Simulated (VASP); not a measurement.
Wanted: the native input for a VASP 6.6.1 run.

- Task: single point
- Functional: PBEsol
- Potentials or basis: VASP PAW PBE potentials, release 64 (Rh_pv, Bi_d)
- Cutoff: 520 eV
- k mesh: 12 × 12 × 12
- Occupations: fermi-dirac, width 0.08 eV
- Spin: no spin polarisation
- Dipole correction: no
- Further INCAR settings: ALGO = Normal; EDIFF = 1e-06; NBANDS = 22

The structure of BiRh (rocksalt type) lies in POSCAR:

```
BiRh
1.0
    0.0000000000      2.2566421533      2.2566421533
    2.2566421533      0.0000000000      2.2566421533
    2.2566421533      2.2566421533      0.0000000000
Rh Bi
1 1
Direct
    0.0000000000      0.0000000000      0.0000000000
    0.5000000000      0.5000000000      0.5000000000
```

One way to write it, as run:

INCAR

```
SYSTEM = BiRh
PREC = Accurate ; ENCUT = 520
EDIFF = 1E-6 ; ISMEAR = -1
SIGMA = 0.08 ; LREAL = .FALSE.
LASPH = .TRUE. ; NELM = 60
ALGO = Normal ; ISIF = 2
LWAVE = .FALSE. ; LCHARG = .FALSE.
GGA = PS ; NBANDS = 22
```

KPOINTS

```
regular mesh
0
G
  12 12 12
  0 0 0
```

Potentials or basis: VASP PAW PBE potentials, release 64 (Rh_pv, Bi_d).

Command:

```sh
$ cat potpaw_PBE.64/Rh_pv/POTCAR potpaw_PBE.64/Bi_d/POTCAR > POTCAR
$ mpirun -np 1 vasp_std > vasp.out
```

It gave:

| Property | Result |
| --- | --- |
| Pressure | 326.7 GPa |
| Band gap on the k mesh | zero (bands 15 and 16 overlap by 6.21 eV) |

Caveat: the cell stands under pressure; the PAW data sets were made with another functional, which shifts forces and pressure a little; spin-orbit coupling is left out, which moves the levels of the heavy elements.

It took 11 s on 1 thread of Intel(R) Xeon(R) 6975P-C (Granite Rapids), on a shared host, peak memory 0.16 GiB.
